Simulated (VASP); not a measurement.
# Ti8HO15 (a cell with a defect) in VASP: single point with LDA

Aim: the single point of Ti8HO15 (a cell with a defect) with LDA.

Program: VASP 6.6.1. These are calculated values, not measurements. Logs are shortened: lines on timing, memory, paths and dates and some standing lists are left out, and cuts for length are marked.

### 1 The cell of the first run

The cell holds a defect, 24 atoms: a = 6.494 Å, b = 6.494 Å, c = 7.488 Å, α = 115.70°, β = 64.30°, γ = 90.00°.

### 2 Single point, LDA

The input, INCAR:

```
SYSTEM = Ti8HO15
PREC = Accurate
ENCUT = 520
EDIFF = 1E-6
ISMEAR = 0
SIGMA = 0.01
LREAL = Auto
LASPH = .TRUE.
NELM = 60
ALGO = Normal
ISIF = 2
LWAVE = .FALSE.
LCHARG = .FALSE.
GGA = CA
NELECT = 186.0
ISYM = 0
NBANDS = 112
```

The input, KPOINTS:

```
regular mesh
0
G
  3 3 2
  0 0 0
```

The input, POSCAR:

```
Ti8HO15
1.0
   -4.5922000000     -4.5922000000      0.0000000000
   -4.5922000000      4.5922000000      0.0000000000
    0.0000000000     -4.5922000000     -5.9148000000
Ti H O
8 1 15
Direct
    0.0217587948      0.0000000000      0.0000000000
    0.2397982775      0.7498098495      0.4996196990
    0.5076555800      0.5000000000      0.0000000000
    0.7394179765      0.2501901505      0.5003803010
    0.6208579752      0.8655136525      0.7310273049
    0.8818561996      0.6213203453      0.2426406906
    0.1244968903      0.3786796547      0.7573593094
    0.3518852801      0.1344863475      0.2689726951
    0.7003598973      0.0000000000      0.0000000000
    0.9439716455      0.7494935255      0.4989870510
    0.1954602498      0.5000000000      0.0000000000
    0.4429586965      0.2505064745      0.5010129490
    0.6266764121      0.1790346662      0.7509312812
    0.8740367832      0.9297223200      0.2475965896
    0.1216333729      0.6821257304      0.7524034104
    0.3776076933      0.4281033850      0.2490687188
    0.3155542528      0.0000000000      0.0000000000
    0.5541428829      0.7494578806      0.4989157612
    0.8068582342      0.5000000000      0.0000000000
    0.0530586440      0.2505421194      0.5010842388
    0.6266764121      0.5718966150      0.7509312812
    0.8740367832      0.3178742696      0.2475965896
    0.1216333729      0.0702776800      0.7524034104
    0.3776076933      0.8209653338      0.2490687188
```

Potentials or basis: VASP PAW LDA potentials, release 64 (Ti_sv, H, O).

The run is started by

```bash
cat potpaw_LDA.64/Ti_sv/POTCAR potpaw_LDA.64/H/POTCAR potpaw_LDA.64/O/POTCAR > POTCAR
mpirun -np 1 vasp_std > vasp.out
```

OUTCAR:

```text
SYSTEM = Ti8HO15
   PREC = Accurate
   ENCUT = 520
   EDIFF = 1E-6
   ISMEAR = 0
   LREAL = Auto
   LASPH = .TRUE.
   NELM = 60
   ISIF = 2
   GGA = CA
   NELECT = 186.0
   ISYM = 0

 ion  position               nearest neighbor table
   1  0.022  0.000  0.000-  17 1.91  15 1.94  23 1.94  22 1.94  14 1.94
   2  0.240  0.750  0.500-  10 1.92  15 1.96  23 1.96  16 1.96  24 1.96  18 2.04
   3  0.508  0.500  0.000-  19 1.94  16 1.95  13 1.95  21 1.95  24 1.95  11 2.03
   4  0.739  0.250  0.500-  12 1.92  22 1.96  14 1.96  21 1.96  13 1.96  20 2.04
   5  0.621  0.866  0.731-  18 1.81  10 1.92  17 1.94  13 1.98  21 1.98   6 2.89
   6  0.882  0.621  0.243-  11 1.90  19 1.92  10 1.96  14 1.99  22 1.99  18 1.99   7 2.87   5 2.89

   7  0.124  0.379  0.757-  11 1.90  19 1.92  12 1.96  15 1.99  23 1.99  20 1.99   6 2.87   8 2.89

   8  0.352  0.134  0.269-  20 1.81  12 1.92  17 1.94  24 1.98  16 1.98   7 2.89
   9  0.700  0.000  0.000-
  10  0.944  0.749  0.499-   5 1.92   2 1.92   6 1.96
  11  0.195  0.500  0.000-   7 1.90   6 1.90   3 2.03
  12  0.443  0.251  0.501-   8 1.92   4 1.92   7 1.96
  13  0.627  0.179  0.751-   3 1.95   4 1.96   5 1.98
  14  0.874  0.930  0.248-   1 1.94   4 1.96   6 1.99
  15  0.122  0.682  0.752-   1 1.94   2 1.96   7 1.99
  16  0.378  0.428  0.249-   3 1.95   2 1.96   8 1.98
  17  0.316  0.000  0.000-   1 1.91   8 1.94   5 1.94
  18  0.554  0.749  0.499-   5 1.81   6 1.99   2 2.04
  19  0.807  0.500  0.000-   6 1.92   7 1.92   3 1.94
  20  0.053  0.251  0.501-   8 1.81   7 1.99   4 2.04
  21  0.627  0.572  0.751-   3 1.95   4 1.96   5 1.98
  22  0.874  0.318  0.248-   1 1.94   4 1.96   6 1.99
  23  0.122  0.070  0.752-   1 1.94   2 1.96   7 1.99
  24  0.378  0.821  0.249-   3 1.95   2 1.96   8 1.98

IMPORTANT INFORMATION: All symmetrisations will be switched off!
NOSYMM: (Re-)initialisation of all symmetry stuff for point group C_1.

----------------------------------------------------------------------------------------

                                     Primitive cell

  volume of cell :     249.4662

  direct lattice vectors                    reciprocal lattice vectors
    -4.592200000 -4.592200000  0.000000000    -0.108880275 -0.108880275  0.084533712
    -4.592200000  4.592200000  0.000000000    -0.108880275  0.108880275 -0.084533712
     0.000000000 -4.592200000 -5.914800000     0.000000000  0.000000000 -0.169067424

  length of vectors
     6.494351521  6.494351521  7.488201378     0.175658126  0.175658126  0.169067424

  position of ions in fractional coordinates (direct lattice)
     0.021758795  0.000000000  0.000000000
     0.239798278  0.749809849  0.499619699
     0.507655580  0.500000000  0.000000000
     0.739417977  0.250190151  0.500380301
     0.620857975  0.865513652  0.731027305
     0.881856200  0.621320345  0.242640691
[... 16 lines left out ...]
     0.121633373  0.070277680  0.752403410
     0.377607693  0.820965334  0.249068719

  ion indices of the primitive-cell ions
   primitive index   ion index
                 1           1
                 2           2
                 3           3
                 4           4
                 5           5
                 6           6
[... 16 lines left out ...]
                23          23
                24          24

----------------------------------------------------------------------------------------

 KPOINTS: regular mesh

Automatic generation of k-mesh.
 Grid dimensions read from file:
 generate k-points for:    3    3    2

 Generating k-lattice:

  Cartesian coordinates                     Fractional coordinates (reciprocal lattice)
    -0.036293425 -0.036293425  0.028177904     0.333333333  0.000000000 -0.000000000
    -0.036293425  0.036293425 -0.028177904     0.000000000  0.333333333  0.000000000
     0.000000000  0.000000000 -0.084533712     0.000000000  0.000000000  0.500000000

  Length of vectors
     0.058552709  0.058552709  0.084533712

  Shift w.r.t. Gamma in fractional coordinates (k-lattice)
     0.000000000  0.000000000  0.000000000

 -----------------------------------------------------------------------------
|                                                                             |
|           W    W    AA    RRRRR   N    N  II  N    N   GGGG   !!!           |
|           W    W   A  A   R    R  NN   N  II  NN   N  G    G  !!!           |
|           W    W  A    A  R    R  N N  N  II  N N  N  G       !!!           |
|           W WW W  AAAAAA  RRRRR   N  N N  II  N  N N  G  GGG   !            |
|           WW  WW  A    A  R   R   N   NN  II  N   NN  G    G                |
|           W    W  A    A  R    R  N    N  II  N    N   GGGG   !!!           |
|                                                                             |
|     Your reciprocal lattice and k-lattice belong to different lattice       |
|     classes:                                                                |
|                                                                             |
|        The reciprocal lattice is body-centered tetragonal,                  |
|        whereas your k-lattice is base-centered monoclinic.                  |
|                                                                             |
|     Results are often still useful ...                                      |
|                                                                             |
 -----------------------------------------------------------------------------

 WARNING: IBZKPT: internal override: KBLOWUP is changed to .FALSE.
      ... skipping the blow-up phase ...

 Subroutine IBZKPT returns following result:
 ===========================================

 Found     10 irreducible k-points:

 Following reciprocal coordinates:
            Coordinates               Weight
  0.000000  0.000000  0.000000      1.000000
  0.333333  0.000000 -0.000000      2.000000
  0.000000  0.333333  0.000000      2.000000
  0.333333  0.333333  0.000000      2.000000
 -0.333333  0.333333  0.000000      2.000000
  0.000000  0.000000  0.500000      1.000000
  0.333333  0.000000  0.500000      2.000000
  0.000000  0.333333  0.500000      2.000000
  0.333333  0.333333  0.500000      2.000000
 -0.333333  0.333333  0.500000      2.000000
   k-points           NKPTS =     10   k-points in BZ     NKDIM =     10   number of bands    NBANDS=    112
   number of dos      NEDOS =    301   number of ions     NIONS =     24
   total plane-waves  NPLWV = 129024
   dimension x,y,z NGX =    48 NGY =   48 NGZ =   56
   dimension x,y,z NGXF=    96 NGYF=   96 NGZF=  112
   ions per type =               8   1  15
   NGX,Y,Z   is equivalent  to a cutoff of  12.29, 12.29, 12.43 a.u.
   NGXF,Y,Z  is equivalent  to a cutoff of  24.57, 24.57, 24.87 a.u.
 SYSTEM =  Ti8HO15
   PREC   = accura    normal or accurate (medium, high low for compatibility)
   ISTART =      0    job   : 0-new  1-cont  2-samecut
   ICHARG =      2    charge: 1-file 2-atom 10-const
   ISPIN  =      1    spin polarized calculation?
   LNONCOLLINEAR =      F non collinear calculations
   LSORBIT =      F    spin-orbit coupling
   LASPH  =      T    aspherical Exc in radial PAW
   ENCUT  =  520.0 eV  38.22 Ry    6.18 a.u.  12.08 12.08 13.92*2*pi/ulx,y,z
   NELM   =     60;   NELMIN=  2; NELMDL= -5     # of ELM steps
   EDIFF  = 0.1E-05   stopping-criterion for ELM
   LREAL  =      T    real-space projection
   EDIFFG = 0.1E-04   stopping-criterion for IOM
   NSW    =      0    number of steps for IOM
   IBRION =     -1    ionic relax: 0-MD 1-quasi-New 2-CG
   NFREE  =      0    steps in history (QN), initial steepest desc. (CG)
   ISIF   =      2    stress and relaxation
   ISYM   =      0    0-nonsym 1-usesym 2-fastsym
   POTIM  = 0.5000    time-step for ionic-motion
   TEBEG  =    0.0;   TEEND  =   0.0 temperature during run
   PSTRESS=    0.0 pullay stress
   NELECT =     186.0000    total number of electrons
   NUPDOWN=      -1.0000    fix difference up-down
   EMIN   =  10.00;   EMAX   =-10.00  energy-range for DOS
   EFERMI =   0.00;   METHOD = LEGACY
   ISMEAR =     0;   SIGMA  =   0.01  broadening in eV -4-tet -1-fermi 0-gaus
   EFERMI_NEDOS =   21; number of points for ismear=-14 and -15
   IALGO  =     38    algorithm
   IMIX   =      4    mixing-type and parameters
     AMIX     =   0.40;   BMIX     =  1.00
     AMIX_MAG =   1.60;   BMIX_MAG =  1.00
  volume/ion in A,a.u.               =      10.39        70.15
  Fermi-wavevector in a.u.,A,eV,Ry     =   1.484483  2.805266 29.983024  2.203690
  Thomas-Fermi vector in A             =   2.598014
   LORBIT       =      0    0 simple, 1 ext, 2 COOP (PROOUT), +10 PAW based schemes
   GGA     = CA    functional components
   LHFCALC =     F    Hartree Fock is set to
   AEXX    =    0.0000 exact exchange contribution
   IVDW    =     0    specifies the selected vdW correction
   LEPSILON=     F    determine dielectric tensor
   LRPA    =     F    only Hartree local field effects (RPA)
 non-spin polarized calculation
 Gauss-broadening in eV      SIGMA  =   0.01
  energy-cutoff  :      520.00
  volume of cell :      249.47
 maximum number of plane-waves:      6734
   NGX = 25   NGY = 25   NGZ = 27

 number of electron     186.0000009 magnetization

 Free energy of the ion-electron system (eV)
  ---------------------------------------------------
  ext. energy  EPLUGINS =         0.00000000
  ---------------------------------------------------
  free energy    TOTEN  =      -234.90697264 eV

  energy without entropy =     -234.90697264  energy(sigma->0) =     -234.90697264

 E-fermi :   4.2721     XC(G=0): -11.8186

 val. band max:        4.1967276273   @ k =   0.3333   0.3333   0.0000
 cond. band min:       6.1755276701   @ k =   0.0000   0.0000   0.0000
 fundamental gap:      1.9788000428
 Fermi energy:         4.2721332529

 k-point     1 :       0.0000    0.0000    0.0000
  band No.  band energies     occupation
      1     -51.8526      2.00000
      2     -51.8314      2.00000
      3     -51.8270      2.00000
      4     -51.8198      2.00000
      5     -51.7770      2.00000
      6     -51.7222      2.00000
[... 1069 lines left out ...]
    104       7.2570      0.00000
    105       7.3143      0.00000
 [bands above 105 left out]

------------------------ aborting loop because EDIFF is reached ----------------------------------------

  FORCE on cell =-STRESS in cart. coord.  units (eV):
  Direction    XX          YY          ZZ          XY          YZ          ZX
  --------------------------------------------------------------------------------------
  -------------------------------------------------------------------------------------
  Total      -19.9811561    -19.9636381    -19.9970261      4.1422331      0.0279938     -0.0087893
  in kB     -128.3274448   -128.2149368   -128.4293688     26.6031751      0.1797881     -0.0564488
  external PRESSURE =    -128.3239168 kB  Pullay stress =       0.0000000 kB

 VOLUME and BASIS-vectors are now :
 -----------------------------------------------------------------------------
  energy-cutoff  :      520.00
  volume of cell :      249.47
      direct lattice vectors                 reciprocal lattice vectors
    -4.592200000 -4.592200000  0.000000000    -0.108880275 -0.108880275  0.084533712
    -4.592200000  4.592200000  0.000000000    -0.108880275  0.108880275 -0.084533712
     0.000000000 -4.592200000 -5.914800000     0.000000000  0.000000000 -0.169067424

 POSITION                                       TOTAL-FORCE (eV/Angst)
 -----------------------------------------------------------------------------------
     -0.09992     -0.09992      0.00000         0.073129      0.071915      0.003969
     -4.54448      0.04772     -2.95515        -0.025622     -0.023669     -0.021254
     -4.62736     -0.03516      0.00000         0.013541      0.013438     -0.006043
     -4.54448     -4.54448     -2.95965        -0.025658     -0.022293      0.020512
     -6.82572     -2.23352     -4.32388        -0.069184     -0.081502     -0.151687
     -6.90289     -2.31069     -1.43517         0.020060      0.019222     -0.070151
[... 16 lines left out ...]
     -0.88129     -3.69102     -4.45032        -0.021089      0.015996     -0.009407
     -5.50409      0.89221     -1.47319        -0.018043      0.025221     -0.018692
 -----------------------------------------------------------------------------------
    total drift:                               -0.006188     -0.013412     -0.000170

  FREE ENERGIE OF THE ION-ELECTRON SYSTEM (eV)
  ---------------------------------------------------
  free  energy   TOTEN  =      -234.9069726391 eV

  energy  without entropy=     -234.9069726391  energy(sigma->0) =     -234.90697264
```

Wall time 8.7 min (1 thread of Intel Xeon Platinum 8488C (Sapphire Rapids), shared host); peak memory 0.36 GiB.

What came out:

```
Free energy   : -234.9070 eV
Largest force : 0.186 eV/Å
```

Forces in eV/Å, atoms in the order of the input:
```
Ti   0.073  0.072  0.004
Ti  -0.026 -0.024 -0.021
Ti   0.014  0.013 -0.006
Ti  -0.026 -0.022  0.021
Ti  -0.069 -0.082 -0.152
Ti   0.020  0.019 -0.070
Ti   0.027  0.022  0.075
Ti  -0.074 -0.068  0.152
H    0.004  0.004  0.000
O   -0.005 -0.005  0.031
O   -0.056 -0.053  0.001
O   -0.006 -0.003 -0.031
O    0.026 -0.016  0.020
O    0.015 -0.019  0.008
O    0.016 -0.020 -0.007
O    0.027 -0.019 -0.019
O   -0.034 -0.032  0.000
O    0.059  0.061  0.105
O    0.030  0.029  0.001
O    0.060  0.056 -0.107
O   -0.015  0.025  0.018
O   -0.019  0.017  0.005
O   -0.021  0.016 -0.009
O   -0.018  0.025 -0.019
```

Caveat: the k points lie up to 0.48 Å⁻¹ apart; the cell carries a net charge on a neutralising background, which shifts energy and pressure; the cell is charged against a uniform background, so pressure and absolute levels hang on convention.
